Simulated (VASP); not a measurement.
Output of a VASP run:

**OUTCAR**
```
 ion  position               nearest neighbor table
   1  0.667  0.333  0.750-   2 2.79   2 2.79   2 2.79   2 2.79   2 2.79   2 2.79
   2  0.333  0.667  0.250-   1 2.79   1 2.79   1 2.79   1 2.79   1 2.79   1 2.79
  LATTYP: Found a hexagonal cell.
 ALAT       =     2.7505232748
 C/A-ratio  =     1.6719090995
 Subroutine PRICEL returns:
 Original cell was already a primitive cell.
 Subroutine GETGRP returns: Found 24 space group operations
The static configuration has the point symmetry D_3d.
 The point group associated with its full space group is D_6h.
The dynamic configuration has the point symmetry D_3d.
The overall configuration has the point symmetry D_3d.
 Subroutine INISYM returns: Found 24 space group operations
 Subroutine IBZKPT returns following result:
 Found    165 irreducible k-points:

 Following reciprocal coordinates:
            Coordinates               Weight
  0.000000  0.000000  0.000000      1.000000
  0.058824  0.000000  0.000000      6.000000
  0.117647 -0.000000  0.000000      6.000000
  0.176471 -0.000000  0.000000      6.000000
  0.235294 -0.000000  0.000000      6.000000
  0.294118 -0.000000  0.000000      6.000000
  0.352941  0.000000  0.000000      6.000000
  0.411765  0.000000  0.000000      6.000000
  0.470588 -0.000000  0.000000      6.000000
  0.058824  0.058824  0.000000      6.000000
  0.117647  0.058824  0.000000     12.000000
  0.176471  0.058824  0.000000     12.000000
  0.235294  0.058824  0.000000     12.000000
  0.294118  0.058824  0.000000     12.000000
  0.352941  0.058824  0.000000     12.000000
  0.411765  0.058824  0.000000     12.000000
  0.470588  0.058824  0.000000      6.000000
  0.117647  0.117647  0.000000      6.000000
  0.176471  0.117647  0.000000     12.000000
  0.235294  0.117647  0.000000     12.000000
  0.294118  0.117647  0.000000     12.000000
  0.352941  0.117647  0.000000     12.000000
  0.411765  0.117647  0.000000     12.000000
  0.176471  0.176471  0.000000      6.000000
  0.235294  0.176471  0.000000     12.000000
  0.294118  0.176471  0.000000     12.000000
  0.352941  0.176471  0.000000     12.000000
  0.411765  0.176471  0.000000      6.000000
  0.235294  0.235294  0.000000      6.000000
  0.294118  0.235294  0.000000     12.000000
  0.352941  0.235294  0.000000     12.000000
  0.294118  0.294118  0.000000      6.000000
  0.352941  0.294118  0.000000      6.000000
  0.000000  0.000000  0.111111      2.000000
  0.058824  0.000000  0.111111     12.000000
  0.117647 -0.000000  0.111111     12.000000
  0.176471 -0.000000  0.111111     12.000000
  0.235294 -0.000000  0.111111     12.000000
  0.294118 -0.000000  0.111111     12.000000
  0.352941  0.000000  0.111111     12.000000
   k-points           NKPTS =    165   k-points in BZ     NKDIM =    165   number of bands    NBANDS=     15
   number of dos      NEDOS =    601   number of ions     NIONS =      2
   total plane-waves  NPLWV =   9720
   dimension x,y,z NGX =    18 NGY =   18 NGZ =   30
   dimension x,y,z NGXF=    36 NGYF=   36 NGZF=   60
   ions per type =               2
   PREC   = accura    normal or accurate (medium, high low for compatibility)
   ISTART =      0    job   : 0-new  1-cont  2-samecut
   ICHARG =      2    charge: 1-file 2-atom 10-const
   ISPIN  =      2    spin polarized calculation?
   LNONCOLLINEAR =      F non collinear calculations
   LSORBIT =      F    spin-orbit coupling
   INIWAV =      1    electr: 0-lowe 1-rand  2-diag
   ENCUT  =  400.0 eV  29.40 Ry    5.42 a.u.   4.49  4.49  7.50*2*pi/ulx,y,z
   NELM   =    100;   NELMIN=  2; NELMDL= -5     # of ELM steps
   EDIFF  = 0.1E-06   stopping-criterion for ELM
   LREAL  =      F    real-space projection
   NLSPLINE    = F    spline interpolate recip. space projectors
   LMAXMIX     =    4 max onsite mixed and CHGCAR
   VOSKOWN=      0    Vosko Wilk Nusair interpolation
   EDIFFG = 0.1E-05   stopping-criterion for IOM
...
```

**OSZICAR**
```
       N       E                     dE             d eps       ncg     rms          rms(c)
DAV:   1     0.520667495946E+02    0.52067E+02   -0.91397E+03  9964   0.107E+03
DAV:   2    -0.507757879494E+02   -0.10284E+03   -0.98284E+02 10544   0.251E+02
DAV:   3    -0.520308848861E+02   -0.12551E+01   -0.12512E+01 12609   0.321E+01
DAV:   4    -0.520401202023E+02   -0.92353E-02   -0.92382E-02 12303   0.250E+00
DAV:   5    -0.520403213487E+02   -0.20115E-03   -0.20127E-03 13064   0.390E-01    0.120E+01
DAV:   6    -0.460948624643E+02    0.59455E+01   -0.56310E+00 10348   0.269E+01    0.591E+00
DAV:   7    -0.457667054382E+02    0.32816E+00   -0.27658E-01 10635   0.553E+00    0.279E+00
DAV:   8    -0.460709739811E+02   -0.30427E+00   -0.71980E-01 10320   0.799E+00    0.260E+00
DAV:   9    -0.458270521329E+02    0.24392E+00   -0.20272E-01 10229   0.487E+00    0.335E-01
DAV:  10    -0.458497563340E+02   -0.22704E-01   -0.79354E-03 12273   0.858E-01    0.221E-01
DAV:  11    -0.458554549579E+02   -0.56986E-02   -0.22202E-03 12301   0.437E-01    0.193E-01
DAV:  12    -0.458558270929E+02   -0.37213E-03   -0.22440E-03 12028   0.454E-01    0.133E-01
DAV:  13    -0.458544223431E+02    0.14047E-02   -0.82130E-04 12756   0.286E-01    0.758E-02
DAV:  14    -0.458551320530E+02   -0.70971E-03   -0.19029E-04 11398   0.141E-01    0.185E-02
DAV:  15    -0.458558383748E+02   -0.70632E-03   -0.26174E-04 11482   0.157E-01    0.229E-02
DAV:  16    -0.458558788947E+02   -0.40520E-04   -0.25563E-05 12931   0.492E-02    0.200E-02
DAV:  17    -0.458558784826E+02    0.41215E-06   -0.37904E-07 12290   0.578E-03    0.184E-02
DAV:  18    -0.458558764984E+02    0.19842E-05   -0.12481E-07  7524   0.372E-03    0.165E-02
DAV:  19    -0.458558811820E+02   -0.46836E-05   -0.24962E-05 11748   0.500E-02    0.303E-03
DAV:  20    -0.458558807093E+02    0.47268E-06   -0.66845E-07 13211   0.812E-03    0.214E-03
DAV:  21    -0.458558813816E+02   -0.67229E-06   -0.11525E-08  6609   0.102E-03    0.143E-03
DAV:  22    -0.458558811630E+02    0.21859E-06   -0.80583E-09  5916   0.796E-04    0.275E-04
DAV:  23    -0.458558804644E+02    0.69859E-06   -0.36560E-08  5734   0.181E-03    0.153E-04
DAV:  24    -0.458558806488E+02   -0.18443E-06   -0.84613E-09  5706   0.843E-04    0.149E-04
DAV:  25    -0.458558806375E+02    0.11340E-07   -0.65305E-10  5615   0.210E-04
   1 F= -.45855881E+02 E0= -.45855881E+02  d E =0.000000E+00  mag=     0.8177
       N       E                     dE             ncg
```

File OUTCAR:
```
------------------------ aborting loop because EDIFF is reached ----------------------------------------
  FORCE on cell =-STRESS in cart. coord.  units (eV):
  Direction    XX          YY          ZZ          XY          YZ          ZX
  --------------------------------------------------------------------------------------
  Total       -0.0172880     -0.0172880     -0.0306436      0.0000000     -0.0000000      0.0000000
  in kB       -0.9193167     -0.9193167     -1.6295226      0.0000000     -0.0000000      0.0000000
  external PRESSURE =      -1.1560520 kB  Pullay stress =       0.0000000 kB
  volume of cell :       30.13
      direct lattice vectors                 reciprocal lattice vectors
     2.750523275  0.000000000  0.000000000     0.363567183  0.209905606  0.000000000
    -1.375261637  2.382023092  0.000000000     0.000000000  0.419811212  0.000000000
     0.000000000  0.000000000  4.598624892     0.000000000  0.000000000  0.217456310
 POSITION                                       TOTAL-FORCE (eV/Angst)
 -----------------------------------------------------------------------------------
      1.37526      0.79401      3.44897        -0.000000      0.000000      0.000000
     -0.00000      1.58802      1.14966         0.000000     -0.000000      0.000000
 -----------------------------------------------------------------------------------
    total drift:                                0.000031     -0.000018      0.000033
  FREE ENERGIE OF THE ION-ELECTRON SYSTEM (eV)
  ---------------------------------------------------
  free  energy   TOTEN  =       -45.8558806375 eV

  energy  without entropy=      -45.8558806375  energy(sigma->0) =      -45.85588064

 total charge

# of ion       s       p       d       tot
------------------------------------------
    1        0.501   0.440   8.499   9.440
    2        0.501   0.440   8.499   9.440
--------------------------------------------------
tot          1.002   0.880  16.997  18.880

 magnetization (x)

# of ion       s       p       d       tot
------------------------------------------
    1       -0.002  -0.015   0.432   0.415
    2       -0.002  -0.015   0.432   0.415
--------------------------------------------------
tot         -0.003  -0.030   0.864   0.831
```
(Selected blocks of OUTCAR.)

File POSCAR:
```
Pd
1
    2.7505232748     0.0000000000     0.0000000000
   -1.3752616374     2.3820230916     0.0000000000
    0.0000000000     0.0000000000     4.5986248916
Pd
2
Direct
  0.6666670000   0.3333330000   0.7500000000
  0.3333330000   0.6666670000   0.2500000000
```

### Question
Reconstruct the remaining input files.

### Answer
This is not unique; one that fits is the input of the run itself, r2SCAN meta-GGA, plane waves, VASP's PBE PAW potentials (set 64).

### KPOINTS_OPT
```
k-points along high-symmetry lines
6
Line-mode
Reciprocal
  0.000000   0.000000   0.000000 ! GAMMA
  0.500000   0.000000   0.000000 ! M

  0.500000   0.000000   0.000000 ! M
  0.333333   0.333333   0.000000 ! K

  0.333333   0.333333   0.000000 ! K
  0.000000   0.000000   0.000000 ! GAMMA

  0.000000   0.000000   0.000000 ! GAMMA
  0.000000   0.000000   0.500000 ! A

  0.000000   0.000000   0.500000 ! A
  0.500000   0.000000   0.500000 ! L

  0.500000   0.000000   0.500000 ! L
  0.333333   0.333333   0.500000 ! H

  0.333333   0.333333   0.500000 ! H
  0.000000   0.000000   0.500000 ! A

  0.500000   0.000000   0.500000 ! L
  0.500000   0.000000   0.000000 ! M

  0.333333   0.333333   0.500000 ! H
  0.333333   0.333333   0.000000 ! K
```

File KPOINTS:
```
Automatic
0
gamma
 17 17 9
0 0 0
```

**INCAR**
```
SYSTEM=Pd
PREC=Accurate; ENCUT=400; LREAL=.FALSE.
LASPH=.TRUE.
EDIFF=1E-7; NELM=100; ALGO=Normal
LMAXMIX=4; LMIXTAU=.TRUE.
ISMEAR=-5
METAGGA=R2SCAN
ISPIN=2
ISIF=2
LWAVE=.FALSE.; LCHARG=.FALSE.; LORBIT=11
NEDOS=601
```

POTCAR, in this order: Pd (PBE.64 set). Program: vasp_std. The INCAR's line for the spin-polarised start is left out here.

The run has a spin-polarised start. For a metal the tetrahedron method with Blöchl corrections gives inexact stress and forces.

The structure is a computed database's hcp Pd entry (P6_3/mmc); palladium itself is fcc and has no magnetic order. The ferromagnetic moment here reflects r2SCAN's tendency to overestimate magnetism in metals. It was relaxed first.
